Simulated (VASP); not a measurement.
LaSb: single point with r2SCAN

LaSb:

```
CELL_PARAMETERS angstrom
0.01109 3.63697 3.63697
3.63697 0.01109 3.63697
3.64807 3.64807 0.00000
ATOMIC_POSITIONS crystal
La 0.00068 0.00068 0.99932
Sb 0.24932 0.24932 0.25068
```

The cell was built by a generator and needn't be a form met in nature.

The cell isn't the ideal one: shear_xy strain +0.6%.

```yaml
Program: VASP 6.6.1
Task: single point
Functional: r2SCAN
Potentials_or_basis: VASP PAW PBE potentials, release 64 (La, Sb)
Cutoff: 520 eV
k_mesh: 6 × 6 × 6
Occupations: gaussian, width 0.01 eV
Spin: no spin polarisation
```

```yaml
Pressure: 0.0 GPa
Band_gap_on_the_k_mesh: 1.55 eV, direct
```

Levels at points of the mesh, in eV from the valence-band top:
```
           k point  band 5  band 6  band 7  band 8  band 9  band 10  band 11  band 12
(0.00, 0.00, 0.00)   -8.03   -0.95   -0.94   -0.92    2.06     2.68     2.68     2.68
(0.50, 0.00, 0.00)   -7.58   -1.19   -0.61   -0.61    2.45     2.57     2.57     2.58
(0.50, 0.50, 0.00)   -7.42   -1.67   -0.02    0.00    1.61     2.52     2.63     2.68
(0.00, 0.00, 0.50)   -7.58   -1.21   -0.60   -0.60    2.45     2.57     2.57     2.58
(0.50, 0.00, 0.50)   -7.42   -1.67   -0.01   -0.01    1.61     2.52     2.63     2.68
```

It took 4.1 min on 1 thread of Intel(R) Xeon(R) Platinum 8375C CPU @ 2.90GHz (Ice Lake) (shared host), peak memory 0.32 GiB.

Caveat: the PAW data sets were made with another functional, which shifts forces and pressure a little; spin-orbit coupling is left out, which moves the levels of the heavy elements. A k mesh can miss the band edges.
